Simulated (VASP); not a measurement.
Input for VASP

**KPOINTS**
```
K-points
0
Gamma
 12 12 10
0 0 0
```

**INCAR**
```
ALGO = Normal
EDIFF = 1E-7
ENCUT = 480
GGA = PE
ISIF = 2
ISMEAR = 1
ISPIN = 2
LASPH = T
LCHARG = F
LMAXMIX = 6
LORBIT = 10
LREAL = F
LWAVE = F
MAGMOM = 2.9 0.3
NELM = 100
PREC = Accurate
SIGMA = 0.1
SYSTEM = FePt
```

### POSCAR
```
FePt
1
    2.7279413155     0.0000000000     0.0068198533
    0.0000000000     2.7279413155     0.0000000000
    0.0093926075     0.0000000000     3.7570430167
Fe Pt
1 1
Direct
  0.0000000000   0.0000000000   0.0000000000
  0.5000000000   0.5000000000   0.5000000000
```

POTCAR, in this order: Fe Pt (PBE.64 set). Program: vasp_std.

**Question.** Translate this PBE calculation to the unnamed code.

**Answer.** One equivalent input (not run):
Unnamed-code input:
```yaml
crystal:
  lattice:
    - [2.7279413, 0.0000000, 0.0068199]
    - [0.0000000, 2.7279413, 0.0000000]
    - [0.0093926, 0.0000000, 3.7570430]
  atoms:
    - { symbol: Fe, position: [0.0000000, 0.0000000, 0.0000000], spin: 2.9 }
    - { symbol: Pt, position: [0.5000000, 0.5000000, 0.5000000], spin: 0.3 }
kpoints:
  mp_grid: { grid: [12, 12, 10] }
hamiltonian:
  xc: pbe
  pseudopotentials: { kind: paw }
magnetization: { spin_polarized: true }
scf:
  occupations: { method: methfessel_paxton, width: 0.1 }
  max_iter: 100
output: { forces: true, stress: true, eigenvalues: true }
```
The two are equivalent in intent, not identical: each code has its own PAW files, so the cut-off isn't converted (ENCUT is set for VASP's; basis.ecutwfc is left out, and the unnamed code then takes the one that its files recommend); the unnamed code stops its SCF on the density residual and VASP on the energy change (EDIFF).

The compound is FePt in the L1_0 structure. This cell was strained or had an atom moved on purpose.
